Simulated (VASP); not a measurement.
# 1T-TiTe2 monolayer and its bilayer

What are the lattice, gap and band positions of 1T-TiTe2 monolayer, and what does a second sheet change?

Main program and level: VASP 6.6.1; PBE with D3(BJ), no spin polarisation; plane waves and PAW (Ti, Te), in the first sound run; inputs show where later runs differ.

## Step 1: The starting structure

The cell holds 3 atoms: 1 Ti and 2 Te. Its edges and angles: a = 3.750 Å, b = 3.750 Å, c = 22.000 Å, α = 90.0°, β = 90.0°, γ = 120.0°. Vacuum lies along c.

Structure file:

```cif
data_structure
_symmetry_space_group_name_H-M 'P 1'
_symmetry_Int_Tables_number 1
_cell_length_a 3.7500
_cell_length_b 3.7500
_cell_length_c 22.0000
_cell_angle_alpha 90.000
_cell_angle_beta 90.000
_cell_angle_gamma 120.000
_cell_volume 267.93
loop_
_atom_site_label
_atom_site_type_symbol
_atom_site_fract_x
_atom_site_fract_y
_atom_site_fract_z
_atom_site_occupancy
Ti1 Ti 0.00000 0.00000 0.50000 1
Te2 Te 0.33333 0.66667 0.41818 1
Te3 Te 0.66667 0.33333 0.58182 1
```

## Step 2: Relaxing the monolayer

The sheet's cell relaxes in its plane with the atoms, while the vacuum is kept.

The input, INCAR:

```
SYSTEM = TiTe2
PREC = Normal
ENCUT = 350
EDIFF = 1E-06
NELM = 120
ISMEAR = 0
SIGMA = 0.03
LREAL = .FALSE.
ALGO = Normal
GGA = PE
IVDW = 12
NBANDS = 14
LASPH = .TRUE.
LORBIT = 11
LWAVE = .FALSE.
LCHARG = .FALSE.
KPAR = 4
IBRION = 2
NSW = 50
ISIF = 3
EDIFFG = -0.015
POTIM = 0.4
IDIPOL = 3
LDIPOL = .TRUE.
DIPOL = 0.5 0.5 0.5
LATTICE_CONSTRAINTS = .TRUE. .TRUE. .FALSE.
```

The input, POSCAR:

```
TiTe2
1.0
    3.7500000000      0.0000000000      0.0000000000
   -1.8750000000      3.2475952642      0.0000000000
    0.0000000000      0.0000000000     22.0000000000
Ti Te
1 2
Direct
    0.0000000000      0.0000000000      0.5000000000
    0.3333333333      0.6666666667      0.4181818182
    0.6666666667      0.3333333333      0.5818181818
```

The input, KPOINTS:

```
Automatic mesh
0
Gamma
9 9 1
0 0 0
```

PAW data sets: Ti and Te (PBE family, release 64).

The run is started by

```console
> mpirun -np 4 vasp_std
```

The log of the run:

```text
[banner, memory and clock lines left out]
running    4 mpi-ranks, on    1 nodes
 distrk:  each k-point on    1 cores,    4 groups
 distr:  one band on    1 cores,    1 groups

 POSCAR found type information on POSCAR TiTe
 POSCAR found :  2 types and       3 ions
 LDA part: xc-table for (Slater+PW92), standard interpolation
 POSCAR, INCAR and KPOINTS ok, starting setup
 FFT: planning ... GRIDC
 FFT: planning ... GRID_SOFT
 FFT: planning ... GRID
 WAVECAR not read
 entering main loop
       N       E                     dE             d eps       ncg     rms          rms(c)
DAV:   1     0.859430799049E+02    0.85943E+02   -0.37663E+03   336   0.584E+02
DAV:   2    -0.940336870014E+01   -0.95346E+02   -0.88350E+02   512   0.135E+02
DAV:   3    -0.182445974771E+02   -0.88412E+01   -0.86725E+01   446   0.480E+01
DAV:   4    -0.185290358610E+02   -0.28444E+00   -0.28371E+00   484   0.997E+00
DAV:   5    -0.185368129463E+02   -0.77771E-02   -0.77768E-02   524   0.173E+00    0.129E+01
DAV:   6    -0.188202285084E+02   -0.28342E+00   -0.75657E+00   416   0.321E+01    0.151E+01
DAV:   7    -0.169905794497E+02    0.18296E+01   -0.14914E+01   436   0.499E+01    0.826E+00
DAV:   8    -0.164370092043E+02    0.55357E+00   -0.16194E+00   348   0.740E+00    0.439E+00
DAV:   9    -0.160677636950E+02    0.36925E+00   -0.31786E-01   416   0.684E+00    0.143E+00
DAV:  10    -0.160575760475E+02    0.10188E-01   -0.32712E-02   414   0.114E+00    0.565E-01
DAV:  11    -0.160530485567E+02    0.45275E-02   -0.20195E-02   416   0.162E+00    0.312E-01
DAV:  12    -0.160517216723E+02    0.13269E-02   -0.35374E-03   366   0.846E-01    0.186E-01
DAV:  13    -0.160514305254E+02    0.29115E-03   -0.44619E-04   414   0.134E-01    0.692E-02
DAV:  14    -0.160514972933E+02   -0.66768E-04   -0.60962E-05   384   0.396E-02    0.304E-02
DAV:  15    -0.160518166028E+02   -0.31931E-03   -0.14005E-04   336   0.568E-02    0.308E-02
DAV:  16    -0.160519506619E+02   -0.13406E-03   -0.83152E-06   378   0.323E-02    0.214E-02
DAV:  17    -0.160520600675E+02   -0.10941E-03   -0.10141E-05   360   0.169E-02    0.173E-02
DAV:  18    -0.160521143982E+02   -0.54331E-04   -0.67285E-06   384   0.298E-02    0.506E-03
DAV:  19    -0.160521358465E+02   -0.21448E-04   -0.13254E-06   344   0.117E-02    0.246E-03
DAV:  20    -0.160521499515E+02   -0.14105E-04   -0.90708E-07   320   0.957E-03    0.186E-03
DAV:  21    -0.160521512357E+02   -0.12842E-05   -0.54769E-08   312   0.221E-03    0.989E-04
DAV:  22    -0.160521534327E+02   -0.21969E-05   -0.64859E-08   252   0.199E-03    0.112E-03
DAV:  23    -0.160521538144E+02   -0.38176E-06   -0.28593E-08   288   0.151E-03
   1 F= -.17082928E+02 E0= -.17082357E+02  d E =-.170829E+02
 curvature:   0.00 expect dE= 0.000E+00 dE for cont linesearch  0.000E+00
 trial: gam= 0.00000 g(F)=  0.280E-01 g(S)=  0.102E+00 ort = 0.000E+00 (trialstep = 0.100E+01)
 search vector abs. value=  0.130E+00
 bond charge predicted
       N       E                     dE             d eps       ncg     rms          rms(c)
DAV:   1    -0.161699209571E+02   -0.11777E+00   -0.39425E+00   336   0.109E+01    0.226E+00
DAV:   2    -0.161470162235E+02    0.22905E-01   -0.32508E-01   426   0.716E+00    0.243E+00
DAV:   3    -0.160763269671E+02    0.70689E-01   -0.86955E-02   400   0.437E+00    0.839E-01
DAV:   4    -0.160592151980E+02    0.17112E-01   -0.37736E-02   366   0.923E-01    0.306E-01
DAV:   5    -0.160589077626E+02    0.30744E-03   -0.20713E-03   384   0.366E-01    0.245E-01
DAV:   6    -0.160587853629E+02    0.12240E-03   -0.35394E-04   450   0.263E-01    0.197E-01
DAV:   7    -0.160586053676E+02    0.18000E-03   -0.39916E-04   408   0.216E-01    0.879E-02
DAV:   8    -0.160586041189E+02    0.12487E-05   -0.42417E-05   470   0.617E-02    0.480E-02
DAV:   9    -0.160586105407E+02   -0.64218E-05   -0.84089E-06   354   0.260E-02    0.948E-03
DAV:  10    -0.160586121445E+02   -0.16038E-05   -0.59785E-07   278   0.108E-02    0.608E-03
DAV:  11    -0.160586193322E+02   -0.71877E-05   -0.17217E-06   298   0.664E-03    0.148E-02
DAV:  12    -0.160586214840E+02   -0.21518E-05   -0.30240E-07   302   0.491E-03    0.456E-03
DAV:  13    -0.160586239248E+02   -0.24408E-05   -0.24724E-07   278   0.249E-03    0.497E-03
DAV:  14    -0.160586273684E+02   -0.34436E-05   -0.46190E-07   302   0.475E-03    0.241E-03
DAV:  15    -0.160586278641E+02   -0.49568E-06   -0.48614E-08   306   0.106E-03
   2 F= -.17149873E+02 E0= -.17149301E+02  d E =-.669445E-01
[...]
3 F= -.17149876E+02 E0= -.17149304E+02  d E =-.669476E-01
[...]
4 F= -.17149847E+02 E0= -.17149275E+02  d E =-.669187E-01
[...]
5 F= -.17150598E+02 E0= -.17150026E+02  d E =-.750787E-03
[...]
6 F= -.17151682E+02 E0= -.17151111E+02  d E =-.183539E-02
 curvature:  -2.09 expect dE=-0.837E-04 dE for cont linesearch -0.108E-04
 ZBRENT: extrapolating
 opt :   4.3139  next Energy=   -17.151693 (dE=-0.185E-02)
 bond charge predicted
       N       E                     dE             d eps       ncg     rms          rms(c)
DAV:   1    -0.160665660409E+02   -0.37318E-03   -0.17143E-03   336   0.220E-01    0.176E-02
DAV:   2    -0.160665626042E+02    0.34367E-05   -0.67598E-05   372   0.504E-02    0.132E-02
DAV:   3    -0.160665605143E+02    0.20899E-05   -0.62521E-06   402   0.307E-02    0.944E-03
DAV:   4    -0.160665591451E+02    0.13692E-05   -0.19147E-06   272   0.174E-02    0.480E-03
DAV:   5    -0.160665593260E+02   -0.18091E-06   -0.29956E-06   386   0.170E-02
   7 F= -.17151699E+02 E0= -.17151128E+02  d E =-.185201E-02
 curvature:  -2.13 expect dE=-0.599E-04 dE for cont linesearch -0.450E-07
 trial: gam=-0.00362 g(F)=  0.479E-05 g(S)=  0.233E-04 ort = 0.421E-05 (trialstep = 0.166E+01)
 search vector abs. value=  0.281E-04
 reached required accuracy - stopping structural energy minimisation
```

The job ended after 18 s (4 MPI ranks of AMD EPYC 9R45, shared host; peak memory 0.72 GiB).

The logs omit lines about the potential files and the build; timing stands in the text.

Parts of OUTCAR (step 2):

```text
ion  position               nearest neighbor table
   1  0.000  0.000  0.500-   2 2.82   3 2.82   3 2.82   2 2.82   3 2.82   2 2.82
   2  0.333  0.667  0.418-   1 2.82   1 2.82   1 2.82
   3  0.667  0.333  0.582-   1 2.82   1 2.82   1 2.82

  LATTYP: Found a hexagonal cell.
 ALAT       =     3.7500000000
 C/A-ratio  =     5.8666666667

 Subroutine GETGRP returns: Found 12 space group operations
 (whereof 12 operations were pure point group operations)

The static configuration has the point symmetry D_3d.

 Found     12 irreducible k-points:

   k-points           NKPTS =     12   k-points in BZ     NKDIM =     12   number of bands    NBANDS=     14

   dimension x,y,z NGX =    18 NGY =   18 NGZ =  108
   dimension x,y,z NGXF=    36 NGYF=   36 NGZF=  216

   ENCUT  =  350.0 eV  25.72 Ry    5.07 a.u.   5.72  5.72 33.56*2*pi/ulx,y,z

   NELECT =      16.0000    total number of electrons

 k-points in reciprocal lattice and weights: Automatic mesh
   0.00000000  0.00000000  0.00000000       0.012
   0.11111111 -0.00000000  0.00000000       0.074
   0.22222222 -0.00000000  0.00000000       0.074
   0.33333333  0.00000000  0.00000000       0.074
   0.44444444 -0.00000000  0.00000000       0.074
   0.11111111  0.11111111  0.00000000       0.074
   0.22222222  0.11111111  0.00000000       0.148
   0.33333333  0.11111111  0.00000000       0.148
   0.44444444  0.11111111  0.00000000       0.074
   0.22222222  0.22222222  0.00000000       0.074
   0.33333333  0.22222222  0.00000000       0.148
   0.33333333  0.33333333  0.00000000       0.025

 Edisp (eV)   -1.08549

 dipolmoment           0.000000      0.000000     -0.000000 electrons x Angstroem

 average (electrostatic) potential at core
       1 -31.8814       2 -95.6108       3 -95.6108

 E-fermi :  -1.5984

 k-point     1 :       0.0000    0.0000    0.0000
  band No.  band energies     occupation
    ...
      2     -12.9405      2.00000
      3      -5.9205      2.00000
      4      -3.1494      2.00000
      5      -2.8735      2.00000
      6      -2.8735      2.00000
      7      -1.1158      0.00000
      8      -1.0630      0.00000
      9      -1.0630      0.00000
     10      -0.1065      0.00000
     11      -0.1065      0.00000
    ...

 k-point     2 :       0.1111   -0.0000    0.0000
  band No.  band energies     occupation
    ...
      3      -5.7543      2.00000
      4      -3.6350      2.00000
      5      -2.8563      2.00000
      6      -2.6102      2.00000
      7      -1.8087      2.00000
      8      -1.3733      0.00000
      9      -1.1337      0.00000
     10      -0.2492      0.00000
     11       0.0471      0.00000
     12       1.2626      0.00000
    ...

 k-point     3 :       0.2222   -0.0000    0.0000
  band No.  band energies     occupation
    ...
      4      -4.3821      2.00000
      5      -3.5041      2.00000
      6      -2.8782      2.00000
      7      -2.5837      2.00000
      8      -1.7999      2.00000
      9      -1.3250      0.00000
     10      -0.2170      0.00000
     11       0.0589      0.00000
     12       0.7176      0.00000
     13       1.6006      0.00000
    ...

 Edisp (eV)   -1.08514

  Total      -0.03012    -0.03012    -0.04733     0.00000     0.00000     0.00000
  in kB      -0.18798    -0.18798    -0.29538     0.00000     0.00000     0.00000
  external pressure =       -0.22 kB  Pullay stress =        0.00 kB

  energy-cutoff  :      350.00
  volume of cell :      256.73
      direct lattice vectors                 reciprocal lattice vectors
     3.670787582  0.000000000  0.000000000     0.272421102  0.157282397  0.000000000
    -1.835393791  3.178995298  0.000000000     0.000000000  0.314564794  0.000000000
     0.000000000  0.000000000 22.000000000     0.000000000  0.000000000  0.045454545

 POSITION                                       TOTAL-FORCE (eV/Angst)
 -----------------------------------------------------------------------------------
      3.67079      0.00000     11.00000         0.000000      0.000000      0.000000
     -0.00000      2.11933      9.23868         0.000000      0.000000      0.007881
      1.83539      1.05967     12.76132        -0.000000      0.000000     -0.007881
 -----------------------------------------------------------------------------------
    total drift:                               -0.000000     -0.000000     -0.000000

  FREE ENERGIE OF THE ION-ELECTRON SYSTEM (eV)
  ---------------------------------------------------
  free  energy   TOTEN  =       -17.1516988540 eV

  energy  without entropy=      -17.1505561699  energy(sigma->0) =      -17.15112751

 reached required accuracy - stopping structural energy minimisation

 vacuum level on the upper side and lower side of the slab         3.055         3.055

 total charge
# of ion       s       p       d       tot
------------------------------------------
    1        0.397   0.606   2.402   3.405
    2        1.387   2.000   0.037   3.424
    3        1.387   2.000   0.037   3.424
--------------------------------------------------
tot          3.171   4.607   2.476  10.253

[... 3 further parts left out ...]
```

This run has no spin polarisation, although Ti can carry a moment. The data set Ti keeps the semicore shell frozen, which is cheaper and a little less accurate. The run keeps the 12 symmetry operations of its start, so it cannot find a distortion of lower symmetry.

Step by step:

| step | energy less that of the first step (eV) | largest force (eV/Å) | pressure (GPa) | volume (Å³) |
| --- | --- | --- | --- | --- |
| 1 | 0.0000 | 0.6025 | -1.23 | 267.93 |
| 2 | -0.0669 | 0.0905 | -0.03 | 254.41 |
| 3 | -0.0669 | 0.0936 | -0.03 | 254.48 |
| 4 | -0.0669 | 0.1047 | -0.06 | 254.74 |
| 5 | -0.0677 | 0.0826 | -0.06 | 255.20 |
| 6 | -0.0688 | 0.0158 | -0.03 | 256.57 |
| 7 | -0.0688 | 0.0079 | -0.02 | 256.73 |

| cell as run | before | after | change |
| --- | --- | --- | --- |
| a (Å) | 3.750 | 3.671 | -2.1 % |
| b (Å) | 3.750 | 3.671 | -2.1 % |

The atoms that moved most (Å, along periodic axes as changes of fractional coordinates times the final cell, across vacuum about the mean position):

| atom | dx | dy | dz | length |
| --- | --- | --- | --- | --- |
| Te2 | 0.000 | 0.000 | 0.039 | 0.039 |
| Te3 | 0.000 | 0.000 | -0.039 | 0.039 |

The relaxed structure:

```xyz
3
Lattice="3.6708 0.0000 0.0000 -1.8354 3.1790 0.0000 0.0000 0.0000 22.0000" Properties=species:S:1:pos:R:3
Ti    0.0000    0.0000   11.0000
Te    0.0000    2.1193    9.2387
Te    1.8354    1.0597   12.7613
```

This step gave:

| Property | Result |
| --- | --- |
| electronic cycles | 67 |
| electrons | 16 |
| free energy (TOTEN) | -17.15 eV |
| energy at zero smearing | -17.15 eV |
| Fermi energy | -1.598 eV |
| metallic | yes |
| dipole moment | 0, 0, 0 e·Å |

The run ended after 7 ionic steps, 0.069 eV below its first step, once forces and stress met EDIFFG = -0.015.

## Step 3: A second relaxation

The plane waves were chosen for the start cell, so the relaxation is repeated from its end.

Edit INCAR of step 2 so:

```diff
@@ -18,3 +18,3 @@
 IBRION = 2
-NSW = 50
+NSW = 30
 ISIF = 3
```

The input, POSCAR:

```
TiTe2
1.0
    3.6707875820      0.0000000000      0.0000000000
   -1.8353937910      3.1789952979      0.0000000000
    0.0000000000      0.0000000000     22.0000000000
Ti Te
1 2
Direct
    0.0000000000      0.0000000000      0.5000000000
    0.3333333333      0.6666666667      0.4199399544
    0.6666666667      0.3333333333      0.5800600456
```

KPOINTS is that of step 2.

The run is started by

```console
> mpirun -np 4 vasp_std
```

The log of the run:

```text
[... set-up lines as in an earlier step ...]
 entering main loop
       N       E                     dE             d eps       ncg     rms          rms(c)
DAV:   1     0.858261746505E+02    0.85826E+02   -0.37782E+03   336   0.583E+02
DAV:   2    -0.909135533815E+01   -0.94918E+02   -0.88210E+02   478   0.137E+02
DAV:   3    -0.179011788835E+02   -0.88098E+01   -0.86125E+01   452   0.482E+01
DAV:   4    -0.181795538104E+02   -0.27837E+00   -0.27802E+00   442   0.972E+00
DAV:   5    -0.181885598042E+02   -0.90060E-02   -0.90055E-02   536   0.189E+00    0.139E+01
DAV:   6    -0.179086054101E+02    0.27995E+00   -0.66377E+00   430   0.307E+01    0.116E+01
DAV:   7    -0.168990466835E+02    0.10096E+01   -0.10407E+01   440   0.439E+01    0.787E+00
DAV:   8    -0.163083450155E+02    0.59070E+00   -0.11523E+00   354   0.783E+00    0.358E+00
DAV:   9    -0.160758913943E+02    0.23245E+00   -0.23484E-01   432   0.588E+00    0.108E+00
DAV:  10    -0.160692964948E+02    0.65949E-02   -0.26345E-02   408   0.988E-01    0.385E-01
DAV:  11    -0.160660879499E+02    0.32085E-02   -0.95826E-03   432   0.106E+00    0.234E-01
DAV:  12    -0.160655656301E+02    0.52232E-03   -0.16587E-03   420   0.564E-01    0.155E-01
DAV:  13    -0.160653283545E+02    0.23728E-03   -0.39536E-04   408   0.245E-01    0.765E-02
DAV:  14    -0.160655147692E+02   -0.18641E-03   -0.12945E-04   336   0.704E-02    0.199E-02
DAV:  15    -0.160656925181E+02   -0.17775E-03   -0.37892E-05   360   0.517E-02    0.340E-02
DAV:  16    -0.160660883522E+02   -0.39583E-03   -0.69259E-05   354   0.729E-02    0.401E-02
DAV:  17    -0.160660878495E+02    0.50272E-06   -0.34812E-06   408   0.157E-02
   1 F= -.17151227E+02 E0= -.17150656E+02  d E =-.171512E+02
 curvature:   0.00 expect dE= 0.000E+00 dE for cont linesearch  0.000E+00
 trial: gam= 0.00000 g(F)=  0.723E-05 g(S)=  0.107E-04 ort = 0.000E+00 (trialstep = 0.100E+01)
 search vector abs. value=  0.179E-04
 reached required accuracy - stopping structural energy minimisation
```

Run time: 5 s. Hardware: 4 MPI ranks; peak memory 0.69 GiB; 18 s of CPU time.

From OUTCAR (step 3):

```text
  LATTYP: Found a hexagonal cell.
 ALAT       =     3.6707875820
 C/A-ratio  =     5.9932642542

The static configuration has the point symmetry D_3d.

 Found     12 irreducible k-points:

   ENCUT  =  350.0 eV  25.72 Ry    5.07 a.u.   5.60  5.60 33.56*2*pi/ulx,y,z

   NELECT =      16.0000    total number of electrons

 dipolmoment           0.000000      0.000000      0.000000 electrons x Angstroem

 E-fermi :  -1.6031

 k-point     1 :       0.0000    0.0000    0.0000
  band No.  band energies     occupation
    ...
      2     -12.9438      2.00000
      3      -5.9238      2.00000
      4      -3.1526      2.00000
      5      -2.8778      2.00000
      6      -2.8778      2.00000
      7      -1.1207      0.00000
      8      -1.0682      0.00000
      9      -1.0682      0.00000
     10      -0.1098      0.00000
     11      -0.1098      0.00000
    ...

 k-point     2 :       0.1111   -0.0000    0.0000
  band No.  band energies     occupation
    ...
      3      -5.7576      2.00000
      4      -3.6387      2.00000
      5      -2.8606      2.00000
      6      -2.6138      2.00000
      7      -1.8128      2.00000
      8      -1.3779      0.00000
      9      -1.1386      0.00000
     10      -0.2535      0.00000
     11       0.0431      0.00000
     12       1.2579      0.00000
    ...

 Edisp (eV)   -1.08514

  Total      -0.02036    -0.02036    -0.02735     0.00000     0.00000     0.00000
  in kB      -0.12703    -0.12703    -0.17066     0.00000     0.00000     0.00000
  external pressure =       -0.14 kB  Pullay stress =        0.00 kB

 POSITION                                       TOTAL-FORCE (eV/Angst)
 -----------------------------------------------------------------------------------
      0.00000      0.00000     11.00000         0.000000      0.000000     -0.000000
     -0.00000      2.11933      9.23868         0.000000     -0.000000      0.009681
      1.83539      1.05967     12.76132        -0.000000      0.000000     -0.009681
 -----------------------------------------------------------------------------------
    total drift:                               -0.000000     -0.000000     -0.000000

  FREE ENERGIE OF THE ION-ELECTRON SYSTEM (eV)
  ---------------------------------------------------
  free  energy   TOTEN  =       -17.1512273774 eV

  energy  without entropy=      -17.1500846933  energy(sigma->0) =      -17.15065604

 vacuum level on the upper side and lower side of the slab         3.241         3.241

 total charge
# of ion       s       p       d       tot
------------------------------------------
    1        0.397   0.607   2.403   3.407
    2        1.387   2.000   0.037   3.424
    3        1.387   2.000   0.037   3.424
--------------------------------------------------
tot          3.171   4.606   2.477  10.254

[... 5 parts as in an earlier step ...]

[... 7 further parts left out ...]
```

Little changed from the start: no atom moved by 0.005 Å and no cell edge by 0.1 %.

This step gave:

```yaml
electronic_cycles: 17
fermi_energy: -1.603 eV
```

The start already met the threshold, so nothing moved.

(Continued in part 2 of 5.)

[Lines on the potential files, build, host, timing and source positions are cut from VASP's logs without a mark.]

[Logs are printed without paths, hosts, clocks, repeated set-up lines and the standing remarks that a program may print on its own settings, such as how far it seeks lower states.]

[Hosts, paths, dates, database ids (printed as entryN), source tags and the programs' standing remarks are cut or masked in the printed files.]

[Runs that stopped without an error message from VASP are left out.]

[In band tables of VASP the shares of atoms and orbitals are scaled to a sum of 1 inside the atoms' spheres.]
